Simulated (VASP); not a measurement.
Output of a VASP run:

### OSZICAR
```
       N       E                     dE             d eps       ncg     rms          rms(c)
DAV:   1     0.296663151371E+03    0.29666E+03   -0.17072E+04 10600   0.156E+03
DAV:   2    -0.248604077161E+02   -0.32152E+03   -0.31208E+03 11292   0.473E+02
DAV:   3    -0.385238393701E+02   -0.13663E+02   -0.13081E+02 13232   0.921E+01
DAV:   4    -0.388452904375E+02   -0.32145E+00   -0.31212E+00 12756   0.125E+01
DAV:   5    -0.388531925848E+02   -0.79021E-02   -0.78894E-02 12888   0.168E+00    0.375E+01
DAV:   6    -0.352380897218E+02    0.36151E+01   -0.22142E+01 13320   0.300E+01    0.127E+01
DAV:   7    -0.350247933424E+02    0.21330E+00   -0.12839E+00 12088   0.864E+00    0.550E+00
DAV:   8    -0.349957390398E+02    0.29054E-01   -0.11963E-01 12016   0.277E+00    0.636E-01
DAV:   9    -0.349917264138E+02    0.40126E-02   -0.25454E-02 12888   0.130E+00    0.195E-01
DAV:  10    -0.349913626956E+02    0.36372E-03   -0.54865E-03 13684   0.606E-01    0.691E-02
DAV:  11    -0.349912996834E+02    0.63012E-04   -0.84125E-04 12116   0.176E-01    0.443E-02
DAV:  12    -0.349912905851E+02    0.90984E-05   -0.57601E-05 11904   0.522E-02    0.684E-03
DAV:  13    -0.349912905653E+02    0.19742E-07   -0.87550E-06 10372   0.179E-02
   1 F= -.34991291E+02 E0= -.34987711E+02  d E =-.716004E-02
```

OUTCAR:
```
------------------------ aborting loop because EDIFF is reached ----------------------------------------
  FORCE on cell =-STRESS in cart. coord.  units (eV):
  Direction    XX          YY          ZZ          XY          YZ          ZX
  --------------------------------------------------------------------------------------
  Total       -0.4474300     -0.4474299     -0.3888777      0.0000000      0.0000000      0.0000000
  in kB      -18.7721507    -18.7721466    -16.3155601      0.0000000      0.0000000      0.0000000
  external PRESSURE =     -17.9532858 kB  Pullay stress =       0.0000000 kB
  volume of cell :       38.19
      direct lattice vectors                 reciprocal lattice vectors
     3.070050000  0.000000000  0.000000000     0.325727594  0.188058935  0.000000000
    -1.535025000  2.658741000  0.000000000     0.000000000  0.376117869  0.000000000
     0.000000000  0.000000000  4.678430000     0.000000000  0.000000000  0.213746919
  FREE ENERGIE OF THE ION-ELECTRON SYSTEM (eV)
  ---------------------------------------------------
  free  energy   TOTEN  =       -34.9912905653 eV

  energy  without entropy=      -34.9841305244  energy(sigma->0) =      -34.98771054

 total charge

# of ion       s       p       d       tot
------------------------------------------
    1        2.337   6.344   3.381  12.061
    2        2.337   6.344   3.381  12.061
    3        0.879   1.594   0.000   2.472
--------------------------------------------------
tot          5.552  14.282   6.761  26.595
```
(Selected blocks of OUTCAR.)

**POSCAR**
```
W2C
1
    3.0700500000     0.0000000000     0.0000000000
   -1.5350250000     2.6587410000     0.0000000000
    0.0000000000     0.0000000000     4.6784300000
W C
2 1
Direct
  0.3333330000   0.6666670000   0.7463300000
  0.6666670000   0.3333330000   0.2536700000
  0.0000000000   0.0000000000   0.0000000000
```

### Question
Write an INCAR and KPOINTS that could have produced this output.

### Answer
One answer among several that fit: the input of the run itself, PBE GGA, plane waves, VASP's PBE PAW potentials (set 64).

**INCAR**
```
ALGO = Normal
EDIFF = 1E-6
ENCUT = 400
GGA = PE
ISIF = 2
ISMEAR = 0
LASPH = .TRUE.
LCHARG = .FALSE.
LMAXMIX = 6
LORBIT = 11
LREAL = .FALSE.
LWAVE = .FALSE.
NEDOS = 601
NELM = 100
PREC = Accurate
SIGMA = 0.1
SYSTEM = W2C
```

**KPOINTS**
```
Automatic mesh
0
Gamma
16 16 10
0 0 0
```

POTCAR, in this order: W_sv C (PBE.64 set). Program: vasp_std.

At this cut-off the stress carries a Pulay error, which pulls relaxed volumes low.

The structure comes from a computed database's W2C entry; how it stands against other phases isn't given here. The cell was not relaxed at this level. The run is one of a series of settings (NEDOS = 601, KPOINTS 16×16×10 Γ-centred mesh against the base run), some of them coarse on purpose.
